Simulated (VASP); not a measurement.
# NbB5 (P6/mmm) in VASP: notebook, part 2 of 2

VASP 6.6.1. The steps go on from the part before.

## (4) Single point, PBE (species swapped into the SrCu5 type (P6/mmm, No. 191))

INCAR reads:

```
SYSTEM = NbB5
PREC = Accurate ; ENCUT = 520
EDIFF = 1E-7 ; ISMEAR = 0
SIGMA = 0.1 ; LREAL = .False.
LASPH = .True. ; NELM = 60
ALGO = Fast ; ISIF = 2
LWAVE = .False. ; LCHARG = .False.
GGA = PE ; NBANDS = 23
```

KPOINTS reads:

```
Automatic mesh
0
Gamma
  6 6 6
  0 0 0
```

POSCAR reads:

```
NbB5
1.0
    4.3637688600      0.0000000000      0.0000000000
   -2.1818844300      3.7791346900      0.0000000000
    0.0000000000      0.0000000000      3.3145783800
Nb B
1 5
Direct
    0.0000000000      0.0000000000      0.0000000000
    0.0000000000      0.5000000000      0.5000000000
    0.3333333300      0.6666666700      0.0000000000
    0.6666666700      0.3333333300      0.0000000000
    0.5000000000      0.0000000000      0.5000000000
    0.5000000000      0.5000000000      0.5000000000
```

On the command line:

```sh
> cat potpaw_PBE.64/Nb_sv/POTCAR potpaw_PBE.64/B/POTCAR > POTCAR
> mpirun -np 1 vasp_std > vasp.out
```

Wall time 37 s (1 thread of Intel Xeon 6975P-C (Granite Rapids), shared host); peak memory 0.17 GiB.

It converged, with:

* Free energy: -38.9970 eV
* Pressure: -35.4 GPa
* Band gap on the k mesh: none (metal or under the smearing width)

Stress tensor (GPa, compression positive):
```
-26.40   0.00   0.00
  0.00 -26.40   0.00
  0.00   0.00 -53.40
```

Levels at points of the mesh, in eV from the Fermi level:
| k point | band 10 | band 11 | band 12 | band 13 | band 14 | band 15 | band 16 | band 17 | band 18 | band 19 |
| --- | --- | --- | --- | --- | --- | --- | --- | --- | --- | --- |
| (0.00, 0.00, 0.00) | -4.34 | -4.34 | -4.07 | 0.45 | 0.45 | 1.35 | 1.60 | 2.15 | 2.15 | 2.80 |
| (0.50, 0.00, 0.00) | -3.10 | -2.99 | -2.85 | -0.82 | -0.67 | -0.14 | 0.62 | 1.10 | 2.51 | 3.39 |
| (0.00, 0.00, 0.50) | -5.10 | -5.10 | -3.39 | -2.78 | -2.78 | 1.32 | 1.32 | 2.36 | 3.52 | 3.95 |
| (0.50, 0.00, 0.50) | -5.25 | -4.78 | -2.67 | -1.40 | -0.07 | 1.54 | 1.90 | 2.70 | 2.75 | 3.26 |

Caveat: the pressure on the cell as given is tens of GPa.

## (5) Single point, PBE (species swapped into the SrCu5 type (P6/mmm, No. 191))

INCAR reads:

```
SYSTEM = NbB5
PREC = Accurate
ENCUT = 520
EDIFF = 1E-6
ISMEAR = 0
SIGMA = 0.1
LREAL = .FALSE.
LASPH = .TRUE.
NELM = 60
ALGO = Normal
ISIF = 2
LWAVE = .FALSE.
LCHARG = .FALSE.
GGA = PE
NBANDS = 23
```

KPOINTS reads:

```
regular mesh
0
G
  6 6 6
  0 0 0
```

POSCAR reads:

```
NbB5
1.0
    4.2240132845      0.0000000000      0.0000000000
   -2.1120066422      3.6581028103      0.0000000000
    0.0000000000      0.0000000000      2.9421685339
Nb B
1 5
Direct
    0.0000000000      0.0000000000      0.0000000000
    0.0000000000      0.5000000000      0.5000000000
    0.3333333333      0.6666666667      0.0000000000
    0.6666666667      0.3333333333      0.0000000000
    0.5000000000      0.0000000000      0.5000000000
    0.5000000000      0.5000000000      0.5000000000
```

Potentials or basis: VASP PAW PBE potentials, release 64 (Nb_sv, B).

On the command line:

```sh
> cat potpaw_PBE.64/Nb_sv/POTCAR potpaw_PBE.64/B/POTCAR > POTCAR
> mpirun -np 1 vasp_std > vasp.out
```

OUTCAR:

```text
SYSTEM = NbB5
   PREC = Accurate
   ENCUT = 520
   EDIFF = 1E-6
   ISMEAR = 0
   LREAL = .FALSE.
   LASPH = .TRUE.
   NELM = 60
   ISIF = 2
   GGA = PE

 ion  position               nearest neighbor table
   1  0.000  0.000  0.000-   3 2.44   4 2.44   3 2.44   4 2.44   4 2.44   3 2.44   2 2.57   2 2.57
                             2 2.57   2 2.57   5 2.57   5 2.57   5 2.57   5 2.57   6 2.57   6 2.57
   2  0.000  0.500  0.500-   3 1.91   4 1.91   3 1.91   4 1.91   6 2.11   6 2.11   5 2.11   5 2.11
                             1 2.57   1 2.57   1 2.57   1 2.57
   3  0.333  0.667  0.000-   5 1.91   5 1.91   2 1.91   2 1.91   6 1.91   6 1.91   1 2.44   1 2.44
                             1 2.44
   4  0.667  0.333  0.000-   5 1.91   5 1.91   2 1.91   2 1.91   6 1.91   6 1.91   1 2.44   1 2.44
                             1 2.44
   5  0.500  0.000  0.500-   3 1.91   4 1.91   3 1.91   4 1.91   6 2.11   6 2.11   2 2.11   2 2.11
                             1 2.57   1 2.57   1 2.57   1 2.57
   6  0.500  0.500  0.500-   3 1.91   4 1.91   3 1.91   4 1.91   5 2.11   5 2.11   2 2.11   2 2.11
                             1 2.57   1 2.57   1 2.57   1 2.57

  LATTYP: Found a hexagonal cell.
 ALAT       =     4.2240132845
 C/A-ratio  =     0.6965339206

  Lattice vectors:

 A1 = (   4.2240132845,   0.0000000000,   0.0000000000)
[... 186 lines left out ...]

 E-fermi :  11.8805     XC(G=0): -13.0632

 val. band max:       11.8315663070   @ k =   0.1667   0.1667   0.5000
 cond. band min:      11.9336449295   @ k =   0.3333   0.0000   0.5000
 fundamental gap:      0.1020786225
 Fermi energy:        11.8804953717

 k-point     1 :       0.0000    0.0000    0.0000
  band No.  band energies     occupation
      1     -43.7728      2.00000
      2     -20.0135      2.00000
      3     -20.0135      2.00000
      4     -19.5130      2.00000
      5      -5.0327      2.00000
      6       1.1392      2.00000
[... 613 lines left out ...]
     22      18.6689      0.00000
     23      18.9524      0.00000

 [... further k-points ...]
[... 5 lines left out ...]
  --------------------------------------------------------------------------------------
  -------------------------------------------------------------------------------------
  Total       -0.1430462     -0.1430462     -0.0907320     -0.0000000      0.0000000      0.0000000
  in kB       -5.0412498     -5.0412498     -3.1975857     -0.0000000      0.0000000      0.0000000
  external PRESSURE =      -4.4266951 kB  Pullay stress =       0.0000000 kB

 VOLUME and BASIS-vectors are now :
 -----------------------------------------------------------------------------
  energy-cutoff  :      520.00
  volume of cell :       45.46
      direct lattice vectors                 reciprocal lattice vectors
     4.224013284  0.000000000  0.000000000     0.236741680  0.136682872  0.000000000
    -2.112006642  3.658102810  0.000000000     0.000000000  0.273365745  0.000000000
     0.000000000  0.000000000  2.942168534     0.000000000  0.000000000  0.339885356

 POSITION                                       TOTAL-FORCE (eV/Angst)
 -----------------------------------------------------------------------------------
      0.00000      0.00000      0.00000         0.000000      0.000000      0.000000
     -1.05600      1.82905      1.47108         0.000000      0.000000      0.000000
     -0.00000      2.43874      0.00000         0.000000     -0.000000      0.000000
      2.11201      1.21937      0.00000        -0.000000      0.000000     -0.000000
      2.11201      0.00000      1.47108         0.000000      0.000000      0.000000
      1.05600      1.82905      1.47108         0.000000      0.000000      0.000000
 -----------------------------------------------------------------------------------
    total drift:                                0.000000     -0.000000      0.000000

  FREE ENERGIE OF THE ION-ELECTRON SYSTEM (eV)
  ---------------------------------------------------
  free  energy   TOTEN  =       -40.5621855595 eV

  energy  without entropy=      -40.5559092144  energy(sigma->0) =      -40.55904739
```

OSZICAR:

```text
N       E                     dE             d eps       ncg     rms          rms(c)
DAV:   1     0.167567107045E+03    0.16757E+03   -0.14287E+04  1288   0.120E+03
DAV:   2    -0.328282976939E+02   -0.20040E+03   -0.19026E+03  1545   0.365E+02
DAV:   3    -0.435891438199E+02   -0.10761E+02   -0.10420E+02  2068   0.669E+01
DAV:   4    -0.439272423876E+02   -0.33810E+00   -0.33552E+00  1794   0.108E+01
DAV:   5    -0.439452948009E+02   -0.18052E-01   -0.18037E-01  2127   0.249E+00    0.118E+01
DAV:   6    -0.408217967261E+02    0.31235E+01   -0.14501E+01  1984   0.252E+01    0.408E+00
DAV:   7    -0.405734391764E+02    0.24836E+00   -0.28197E+00  2155   0.121E+01    0.313E+00
DAV:   8    -0.405681433438E+02    0.52958E-02   -0.15318E-01  2122   0.277E+00    0.738E-01
DAV:   9    -0.405626020240E+02    0.55413E-02   -0.48406E-02  2048   0.151E+00    0.188E-01
DAV:  10    -0.405622257087E+02    0.37632E-03   -0.17881E-03  1957   0.358E-01    0.883E-02
DAV:  11    -0.405621818811E+02    0.43828E-04   -0.41919E-04  1955   0.162E-01    0.203E-02
DAV:  12    -0.405621852237E+02   -0.33426E-05   -0.29599E-05  1894   0.352E-02    0.634E-03
DAV:  13    -0.405621855595E+02   -0.33584E-06   -0.76356E-07  1157   0.802E-03
   1 F= -.40562186E+02 E0= -.40559047E+02  d E =-.627635E-02
```

It took 12 s on 1 thread of Intel Xeon 6975P-C (Granite Rapids), shared host; peak memory 0.17 GiB.

What came out:

```yaml
Free_energy: -40.5622 eV
Pressure: -0.4 GPa
Band_gap_on_the_k_mesh: none (metal or under the smearing width)
```

Stress tensor (GPa, compression positive):
```
-0.50  0.00  0.00
 0.00 -0.50  0.00
 0.00  0.00 -0.32
```

Levels at points of the mesh, in eV from the Fermi level:
| k point | band 11 | band 12 | band 13 | band 14 | band 15 | band 16 | band 17 | band 18 |
| --- | --- | --- | --- | --- | --- | --- | --- | --- |
| (0.00, 0.00, 0.00) | -5.62 | -4.54 | 0.74 | 0.74 | 1.47 | 2.38 | 2.38 | 3.08 |
| (0.50, 0.00, 0.00) | -3.99 | -3.02 | -1.95 | -0.56 | -0.54 | 0.57 | 2.38 | 2.93 |
| (0.00, 0.00, 0.50) | -6.64 | -3.64 | -3.06 | -3.06 | 1.01 | 1.01 | 3.68 | 4.04 |
| (0.50, 0.00, 0.50) | -5.53 | -3.34 | -2.07 | -1.15 | 0.82 | 2.03 | 2.32 | 3.41 |

## (6) Relaxation of cell and atoms, PBE (species swapped into the SrCu5 type (P6/mmm, No. 191))

INCAR reads:

```
SYSTEM = NbB5
PREC = Accurate
ENCUT = 600
EDIFF = 1E-6
ISMEAR = 0
SIGMA = 0.1
LREAL = .False.
LASPH = .True.
NELM = 60
ALGO = Normal
ISIF = 3
LWAVE = .False.
LCHARG = .False.
GGA = PE
IBRION = 2
NSW = 90
EDIFFG = -0.04
```

KPOINTS reads:

```
regular mesh
0
Gamma
  6 6 6
  0 0 0
```

POSCAR reads:

```
NbB5
1.0
    4.3637688600      0.0000000000      0.0000000000
   -2.1818844300      3.7791346900      0.0000000000
    0.0000000000      0.0000000000      3.3145783800
Nb B
1 5
Direct
    0.0000000000      0.0000000000      0.0000000000
    0.0000000000      0.5000000000      0.5000000000
    0.3333333300      0.6666666700      0.0000000000
    0.6666666700      0.3333333300      0.0000000000
    0.5000000000      0.0000000000      0.5000000000
    0.5000000000      0.5000000000      0.5000000000
```

Potentials or basis: VASP PAW PBE potentials, release 64 (Nb_sv, B).

On the command line:

```sh
> cat potpaw_PBE.64/Nb_sv/POTCAR potpaw_PBE.64/B/POTCAR > POTCAR
> mpirun -np 1 vasp_std > vasp.out
```

It took 74 s on 1 thread of Intel Xeon 6975P-C (Granite Rapids), shared host; peak memory 0.21 GiB.

It converged, with:

* Free energy: -40.5734 eV
* Relaxed volume: 7.56 Å³/atom
* Relaxed cell: a = 4.221 Å, b = 4.221 Å, c = 2.942 Å, α = 90.00°, β = 90.00°, γ = 120.00°
* Space group after relaxing (to 0.05 Å): P6/mmm (No. 191)
* Energy gained by relaxing: 262.2 meV/atom
* Ionic steps: 7
* Pressure after relaxing: 0.0 GPa
* Band gap on the k mesh: none (metal or under the smearing width)

Stress tensor (GPa, compression positive):
```
 0.05  0.00  0.00
 0.00  0.05  0.00
 0.00  0.00 -0.06
```

Step by step:
```csv
step,energy change (eV),largest force (eV/Å),pressure (GPa),volume (Å³)
1,0.0000,0.0000,-35.42,54.66
2,-0.9461,0.0000,42.31,40.14
3,-1.5086,0.0000,3.09,44.78
4,-1.5680,0.0000,1.70,45.14
5,-1.5714,0.0000,1.85,45.08
6,-1.5723,0.0000,-1.25,45.59
7,-1.5731,0.0000,0.01,45.38
```

Final structure:
```
CELL_PARAMETERS angstrom
4.22054 0.00000 0.00000
-2.11027 3.65509 0.00000
0.00000 0.00000 2.94183
ATOMIC_POSITIONS crystal
Nb 0.00000 0.00000 0.00000
B 0.00000 0.50000 0.50000
B 0.33333 0.66667 0.00000
B 0.66667 0.33333 0.00000
B 0.50000 0.00000 0.50000
B 0.50000 0.50000 0.50000
```

Levels at points of the mesh, in eV from the Fermi level:
```
           k point  band 12  band 13  band 14  band 15  band 16  band 17
(0.00, 0.00, 0.00)    -4.56     0.74     0.74     1.46     2.38     2.38
(0.50, 0.00, 0.00)    -3.03    -1.95    -0.57    -0.55     0.57     2.37
(0.00, 0.00, 0.50)    -3.64    -3.06    -3.06     1.02     1.02     3.68
(0.50, 0.00, 0.50)    -3.34    -2.07    -1.15     0.81     2.05     2.32
```

Caveat: the volume moved by over 15 % at a fixed basis, so the end points are rough.

## (7) Overview

```tsv
task	cell	k mesh	cutoff (eV)	gap on the mesh (eV)	pressure (GPa)	relaxed volume (Å³/atom)
single point	species swapped into the SrCu5 type (P6/mmm, No. 191)	12 × 12 × 12	520	none	-0.3	-
relaxation of cell and atoms	relaxed from: species swapped into the SrCu5 type (P6/mmm, No. 191)	12 × 12 × 12	600	none	0.1	7.57
single point	species swapped into the SrCu5 type (P6/mmm, No. 191)	6 × 6 × 6	520	none	-0.4	-
relaxation of cell and atoms	relaxed from: species swapped into the SrCu5 type (P6/mmm, No. 191)	6 × 6 × 6	600	none	0.0	7.56
```

Alike in all rows: level PBE; potentials or basis VASP PAW PBE potentials, release 64 (Nb_sv, B); no spin polarisation; smearing gaussian 0.1 eV.

Caveats: the volume moved by over 15 % at a fixed basis, so the end points are rough (some runs).

Total energies depend on the potentials used, so only differences within one code and one set of settings carry meaning.
